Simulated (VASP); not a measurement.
BeCdO2: relaxation of cell and atoms with PBE

The system is BeCdO2.

```xyz
4
Lattice="2.8629 0.0000 0.0000 0.0000 2.8629 0.0000 0.0000 0.0000 6.1132" Properties=species:S:1:pos:R:3 pbc="T T T"
Be    0.0000    0.0000    3.0566
Cd    0.0000    0.0000    0.0000
O     1.4315    1.4315    1.3143
O     1.4315    1.4315    4.7988
```

The cell was built by a generator and needn't be a form met in nature.

* Program: VASP 6.6.1
* Task: relaxation of cell and atoms
* Functional: PBE
* Potentials or basis: VASP PAW PBE potentials, release 64 (Be, Cd, O)
* Cutoff: 520 eV
* k mesh: 5 × 5 × 3
* Occupations: gaussian, width 0.15 eV
* Spin: no spin polarisation
* Further INCAR settings: PREC = Normal; ALGO = Fast; EDIFF = 0.0001; IBRION = 2; EDIFFG = -0.08; NSW = 24; ISIF = 3

```
Relaxed volume                         : 9.87 Å³/atom
Relaxed cell                           : a = 2.676 Å, b = 2.676 Å, c = 5.515 Å, α = 90.00°, β = 90.00°, γ = 90.00°
Space group after relaxing (to 0.05 Å) : P4/mmm (No. 123)
Energy gained by relaxing              : 550.9 meV/atom
Ionic steps                            : 9
Pressure after relaxing                : 0.0 GPa
Largest force after relaxing           : 0.018 eV/Å
Band gap on the k mesh                 : none (metal or under the smearing width)
```

Forces in eV/Å, atoms in the order of the input:
```
Be   0.000  0.000  0.000
Cd   0.000  0.000  0.000
O    0.000  0.000  0.018
O    0.000  0.000 -0.018
```

Stress tensor (GPa, compression positive):
```
-0.10  0.00  0.00
 0.00 -0.10  0.00
 0.00  0.00  0.09
```

The path:
| step | energy change (eV) | largest force (eV/Å) | pressure (GPa) | volume (Å³) |
| --- | --- | --- | --- | --- |
| 1 | 0.0000 | 2.8376 | -9.66 | 50.11 |
| 2 | -1.2207 | 2.7354 | -6.89 | 44.74 |
| 3 | -1.3889 | 0.3860 | 11.92 | 37.91 |
| 4 | -1.6191 | 2.1533 | 0.99 | 41.08 |
| 5 | -1.6380 | 1.8799 | 2.62 | 40.28 |
| 6 | -2.0576 | 1.0440 | 2.91 | 38.90 |
| 7 | -2.0662 | 0.6654 | 2.52 | 39.07 |
| 8 | -2.1554 | 0.3444 | -1.00 | 39.72 |
| 9 | -2.2038 | 0.0177 | -0.03 | 39.50 |

Final structure:
```
Be Cd O
1.0
     2.67627    0.00000    0.00000
     0.00000    2.67627    0.00000
     0.00000    0.00000    5.51463
Be Cd O
1 1 2
Direct
  0.00000 0.00000 0.50000
  0.00000 0.00000 0.00000
  0.50000 0.50000 0.28734
  0.50000 0.50000 0.71266
```

Levels at points of the mesh, in eV from the Fermi level:
| k point | band 9 | band 10 | band 11 | band 12 | band 13 | band 14 | band 15 | band 16 | band 17 |
| --- | --- | --- | --- | --- | --- | --- | --- | --- | --- |
| (0.00, 0.00, 0.00) | -1.47 | -1.47 | -1.44 | -0.67 | -0.32 | -0.32 | 4.02 | 6.21 | 11.50 |

Run time: 16 s on 1 thread of Intel(R) Xeon(R) 6975P-C (Granite Rapids), on a shared host, peak memory 0.13 GiB.

Caveat: the k mesh is coarse (spacing up to 0.44 Å⁻¹), so the values aren't converged; the volume moved by over 15 % at a fixed basis, so the end points are rough; the relaxation stopped at a loose force limit of 0.08 eV/Å, so its end isn't a converged minimum.
